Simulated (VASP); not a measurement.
Output of a VASP run:

### OUTCAR
```
 ion  position               nearest neighbor table
   1  0.000  0.000  0.000-   2 2.17   2 2.17   2 2.24   2 2.24   2 2.24   2 2.24
   2  0.500  0.500  0.500-   1 2.17   1 2.17   1 2.24   1 2.24   1 2.24   1 2.24
  LATTYP: Found a body centered tetragonal cell.
 ALAT       =     3.1696849198
 C/A-ratio  =     1.3717871555
 Subroutine PRICEL returns:
 Original cell was already a primitive cell.
 Subroutine GETGRP returns: Found 16 space group operations
The static configuration has the point symmetry D_4h.
The dynamic configuration has the point symmetry D_4h.
 Subroutine INISYM returns: Found 16 space group operations
 Subroutine IBZKPT returns following result:
 Found    244 irreducible k-points:

 Following reciprocal coordinates:
            Coordinates               Weight
  0.000000  0.000000  0.000000      1.000000
  0.071429  0.000000  0.000000      8.000000
  0.142857  0.000000  0.000000      8.000000
  0.214286  0.000000  0.000000      8.000000
  0.285714  0.000000  0.000000      8.000000
  0.357143  0.000000 -0.000000      8.000000
  0.428571  0.000000  0.000000      8.000000
  0.500000  0.000000  0.000000      4.000000
  0.071429  0.071429  0.000000      4.000000
  0.142857  0.071429  0.000000     16.000000
  0.214286  0.071429  0.000000     16.000000
  0.285714  0.071429 -0.000000     16.000000
  0.357143  0.071429  0.000000     16.000000
  0.428571  0.071429  0.000000     16.000000
  0.500000  0.071429  0.000000     16.000000
 -0.428571  0.071429 -0.000000     16.000000
 -0.357143  0.071429 -0.000000     16.000000
 -0.285714  0.071429  0.000000     16.000000
 -0.214286  0.071429 -0.000000     16.000000
 -0.142857  0.071429 -0.000000     16.000000
 -0.071429  0.071429  0.000000      8.000000
  0.142857  0.142857  0.000000      4.000000
  0.214286  0.142857  0.000000     16.000000
  0.285714  0.142857  0.000000     16.000000
  0.357143  0.142857 -0.000000     16.000000
  0.428571  0.142857  0.000000     16.000000
  0.500000  0.142857  0.000000     16.000000
 -0.428571  0.142857 -0.000000     16.000000
 -0.357143  0.142857  0.000000     16.000000
 -0.285714  0.142857 -0.000000     16.000000
 -0.214286  0.142857  0.000000     16.000000
 -0.142857  0.142857 -0.000000      8.000000
  0.214286  0.214286  0.000000      4.000000
  0.285714  0.214286  0.000000     16.000000
  0.357143  0.214286 -0.000000     16.000000
  0.428571  0.214286  0.000000     16.000000
  0.500000  0.214286  0.000000     16.000000
 -0.428571  0.214286 -0.000000     16.000000
 -0.357143  0.214286  0.000000     16.000000
 -0.285714  0.214286  0.000000     16.000000
   k-points           NKPTS =    244   k-points in BZ     NKDIM =    244   number of bands    NBANDS=     12
   number of dos      NEDOS =    301   number of ions     NIONS =      2
   total plane-waves  NPLWV =  21952
   dimension x,y,z NGX =    28 NGY =   28 NGZ =   28
   dimension x,y,z NGXF=    56 NGYF=   56 NGZF=   56
   ions per type =               1   1
   PREC   = accura    normal or accurate (medium, high low for compatibility)
   ISTART =      0    job   : 0-new  1-cont  2-samecut
   ICHARG =      2    charge: 1-file 2-atom 10-const
   ISPIN  =      1    spin polarized calculation?
   LNONCOLLINEAR =      F non collinear calculations
   LSORBIT =      F    spin-orbit coupling
   INIWAV =      1    electr: 0-lowe 1-rand  2-diag
   ENCUT  =  600.0 eV  44.10 Ry    6.64 a.u.   6.24  6.33  6.24*2*pi/ulx,y,z
   NELM   =    100;   NELMIN=  2; NELMDL= -5     # of ELM steps
   EDIFF  = 0.1E-06   stopping-criterion for ELM
   LREAL  =      F    real-space projection
   NLSPLINE    = F    spline interpolate recip. space projectors
   LMAXMIX     =    4 max onsite mixed and CHGCAR
   VOSKOWN=      0    Vosko Wilk Nusair interpolation
   EDIFFG = 0.1E-05   stopping-criterion for IOM
   NSW    =      0    number of steps for IOM
   NBLOCK =      1;   KBLOCK =      1    inner block; outer block
...
```

**OSZICAR**
```
       N       E                     dE             d eps       ncg     rms          rms(c)
DAV:   1     0.167475816292E+03    0.16748E+03   -0.10122E+04  5856   0.159E+03
DAV:   2    -0.132206379899E+02   -0.18070E+03   -0.17327E+03  6492   0.529E+02
DAV:   3    -0.235783241367E+02   -0.10358E+02   -0.98559E+01  8420   0.103E+02
DAV:   4    -0.242219365128E+02   -0.64361E+00   -0.63915E+00  8932   0.258E+01
DAV:   5    -0.242550263355E+02   -0.33090E-01   -0.32649E-01  9024   0.449E+00    0.135E+01
DAV:   6    -0.206102748571E+02    0.36448E+01   -0.18836E+01  9040   0.389E+01    0.394E+00
DAV:   7    -0.205017266056E+02    0.10855E+00   -0.69779E-01  8168   0.921E+00    0.240E+00
DAV:   8    -0.205016605969E+02    0.66009E-04   -0.11383E-01  7628   0.364E+00    0.628E-01
DAV:   9    -0.204989374238E+02    0.27232E-02   -0.25612E-02  8340   0.117E+00    0.306E-01
DAV:  10    -0.204992112339E+02   -0.27381E-03   -0.14796E-03  8448   0.516E-01    0.117E-01
DAV:  11    -0.204991082482E+02    0.10299E-03   -0.64204E-04  7072   0.193E-01    0.246E-02
DAV:  12    -0.204991085384E+02   -0.29018E-06   -0.34116E-05  8224   0.817E-02    0.649E-03
DAV:  13    -0.204991082173E+02    0.32104E-06   -0.15809E-06  8444   0.112E-02    0.471E-03
DAV:  14    -0.204991084078E+02   -0.19050E-06   -0.93162E-07  9252   0.134E-02    0.155E-03
DAV:  15    -0.204991083280E+02    0.79840E-07   -0.48920E-08  4096   0.240E-03
   1 F= -.20499108E+02 E0= -.20499113E+02  d E =0.137981E-04
```

File OUTCAR:
```
------------------------ aborting loop because EDIFF is reached ----------------------------------------
  FORCE on cell =-STRESS in cart. coord.  units (eV):
  Direction    XX          YY          ZZ          XY          YZ          ZX
  --------------------------------------------------------------------------------------
  Total        0.4882827      3.2297340      0.4882827      0.0000000     -0.0000000      0.0000000
  in kB       35.8159884    236.9039617     35.8159884      0.0000000     -0.0000000      0.0000000
  external PRESSURE =     102.8453129 kB  Pullay stress =       0.0000000 kB
  volume of cell :       21.84
      direct lattice vectors                 reciprocal lattice vectors
     0.000000000  2.174066530  2.241305701    -0.223084249  0.229983762  0.223084249
     2.241305701  0.000000000  2.241305701     0.223084249 -0.229983762  0.223084249
     2.241305701  2.174066530  0.000000000     0.223084249  0.229983762 -0.223084249
  FREE ENERGIE OF THE ION-ELECTRON SYSTEM (eV)
  ---------------------------------------------------
  free  energy   TOTEN  =       -20.4991083280 eV

  energy  without entropy=      -20.4991221261  energy(sigma->0) =      -20.49911293
```
(Selected blocks of OUTCAR.)

### POSCAR
```
NbC
1
    0.0000000000     2.1740665300     2.2413057010
    2.2413057010     0.0000000000     2.2413057010
    2.2413057010     2.1740665300     0.0000000000
Nb C
1 1
Direct
  0.0000000000   0.0000000000   0.0000000000
  0.5000000000   0.5000000000   0.5000000000
```

Question: Write an INCAR and KPOINTS that could have produced this output.

Answer: Several could match; the one computed here: the input of the run itself, PBE GGA, plane waves, VASP's PBE PAW potentials (set 64).

KPOINTS:
```
Automatic mesh
0
Gamma
14 14 14
0 0 0
```

### INCAR
```
SIGMA = 0.1
ENCUT = 600
EDIFF = 1E-7   # SCF stop (eV)
PREC = Accurate
LWAVE = F
NELM = 100   # most electronic steps
ISIF = 2   # forces and stress, cell fixed
LCHARG = F
SYSTEM = NbC
ALGO = Normal
LMAXMIX = 4
LREAL = F   # projection in real space or not
GGA = PE   # PBE
ISMEAR = 1
LASPH = T   # aspherical one-centre terms
```

POTCAR, in this order: Nb_sv C (PBE.64 set). Program: vasp_std.

The compound is NbC in the rock salt structure. This cell was strained or had an atom moved on purpose. The electron count is odd and the run is not spin-polarised, which forces a metal. VASP warned that the highest band is occupied, so more bands are needed.
